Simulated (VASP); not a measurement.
A run of VASP 6.6.1 is set up as follows.

File INCAR:

```
PREC     = Accurate       # precision mode
ENCUT    = 400            # plane-wave cutoff, eV
EDIFF    = 1E-6           # SCF threshold, eV
ISMEAR   = 0              # smearing method
SIGMA    = 0.05           # smearing width, eV
LREAL    = Auto         
LASPH    = T              # aspherical terms in the spheres
NELM     = 80             # most SCF steps
ALGO     = Fast           # electronic algorithm
ISIF     = 2              # what is computed and relaxed
LWAVE    = F              # write WAVECAR
LCHARG   = F              # write CHGCAR
GGA      = PE             # functional
NBANDS   = 243            # bands
ISYM     = 0            
LUSENCCL = F
```

File KPOINTS:

```
regular mesh
0
Gamma
  1 1 1
```

POSCAR

```
Al32HO48F                               
1.0
    9.5180000000      0.0000000000      0.0000000000
   -4.7590000000      8.2428297932      0.0000000000
    0.0000000000      0.0000000000     23.6715122133
  Al              O               F               H             
    32    48     1     1
Selective dynamics
Direct
     0.0000000000000000    0.0000000000000000    0.1970793679999971   F   F   F
     0.3340421082901441    0.1672908515412210    0.3809183849658636   T   T   T
     0.3312846023147584    0.1666903934948440    0.2692502340133255   T   T   T
     0.1671792106394235    0.3351492004789527    0.4236884163460569   T   T   T
     0.9985057493503051    0.9997168971333193    0.3697890644276272   T   T   T
     0.3333333332999970    0.1666666667000030    0.1056121796000014   F   F   F
     0.1666666667000030    0.3333333332999970    0.1764151007999999   F   F   F
     0.1641481539328091    0.3332665585147306    0.2881574324694266   T   T   T
     0.0000000000000000    0.5000000000000000    0.1970793679999971   F   F   F
     0.3385429435205370    0.6696284414112629    0.3802626836724564   T   T   T
     0.3335839341505517    0.6668407488447070    0.2689609644397826   T   T   T
     0.1700406055347559    0.8347397791999358    0.4246230242288788   T   T   T
     0.0028274231633590    0.5024326512108093    0.3695334939368579   T   T   T
     0.3333333332999970    0.6666666667000030    0.1056121796000014   F   F   F
     0.1666666667000030    0.8333333332999970    0.1764151007999999   F   F   F
     0.1686490030228928    0.8345404998771974    0.2887367647079632   T   T   T
     0.5000000000000000    0.0000000000000000    0.1970793679999971   F   F   F
     0.8334181258611495    0.1625555382656114    0.3804329649807698   T   T   T
     0.8313885830470407    0.1639878336610548    0.2692259544209567   T   T   T
     0.6694500421668773    0.3310117115997953    0.4085589622956391   T   T   T
     0.5033529563275256    0.9973612916068170    0.3694506110498921   T   T   T
     0.8333333332999970    0.1666666667000030    0.1056121796000014   F   F   F
     0.6666666667000030    0.3333333332999970    0.1764151007999999   F   F   F
     0.6670531316769324    0.3341626389641915    0.2868306429140500   T   T   T
     0.5000000000000000    0.5000000000000000    0.1970793679999971   F   F   F
     0.8388583022112013    0.6713324572892824    0.3789912729987722   T   T   T
     0.8355139004566179    0.6691863745295062    0.2685697723202727   T   T   T
     0.6687406350892987    0.8512710875646289    0.4475227897011629   T   T   T
     0.4938915775140441    0.4974288431226074    0.3640998937803852   T   T   T
     0.8333333332999970    0.6666666667000030    0.1056121796000014   F   F   F
[... 28 lines left out ...]
     0.8468799999999987    0.3468799999999987    0.1410136402000006   F   F   F
     0.9889980664896567    0.1673219982897769    0.3260100205242322   T   T   T
     0.8293456842732068    0.3254271990449306    0.3281926773863188   T   T   T
     0.6793558345451701    0.0139729441094315    0.3241624729860266   T   T   T
     0.8436888461851283    0.0030869463353140    0.4164192259873422   T   T   T
     0.4978131244486326    0.3465088537102280    0.4161079281114320   T   T   T
     0.6629523694031795    0.1507820597604156    0.4179605171799696   T   T   T
     0.5127492437498685    0.3339801805618303    0.2337939769928316   T   T   T
     0.6663247703441171    0.1803934051300431    0.2332919085571188   T   T   T
     0.8207526911415884    0.4876015036151324    0.2336035015782172   T   T   T
     0.6531200000000013    0.5000000000000000    0.1410136402000006   F   F   F
     0.5000000000000000    0.6531200000000013    0.1410136402000006   F   F   F
     0.8468799999999987    0.8468799999999987    0.1410136402000006   F   F   F
     0.9907741275875728    0.6677607018871654    0.3256173737942947   T   T   T
     0.8326001842081144    0.8194331208566700    0.3265014828352885   T   T   T
     0.6769452119249005    0.5107911339737183    0.3269637460611996   T   T   T
     0.8457832625551446    0.5115962371793618    0.4173180731814875   T   T   T
     0.4985521090058662    0.8384192132943245    0.4158998019003783   T   T   T
     0.6633910129490338    0.6621404510746279    0.4212893484549973   T   T   T
     0.5135215178302505    0.8341895908851894    0.2333284553795508   T   T   T
     0.6661457626881616    0.6785353755871244    0.2336409316012680   T   T   T
     0.8211870546722029    0.9856806238308375    0.2334847247853301   T   T   T
     0.6635846598081621    0.8269105080384056    0.5179157528937781   T   T   T
     0.6280125358578311    0.5831621212129562    0.4522164751173549   T   T   T
```

Potentials or basis: VASP PAW PBE potentials, release 64 (Al, O, F, H).

Launch:

```sh
$ cat potpaw_PBE.64/Al/POTCAR potpaw_PBE.64/O/POTCAR potpaw_PBE.64/F/POTCAR potpaw_PBE.64/H/POTCAR > POTCAR
$ mpirun -np 1 vasp_gam > vasp.out
```

(1) Estimate the band gap on the k mesh.

(2) What does it give for the largest force?

Answers

(1) 0.50 eV, direct.

(2) 6.428 eV/Å.

Time and hardware: the PBE single point behind this (82 atoms in its input) took 2.8 min of wall time on one NVIDIA H100 GPU, with one MPI rank of AMD EPYC 7R13 (Zen 3). The host and GPU were shared with other jobs.
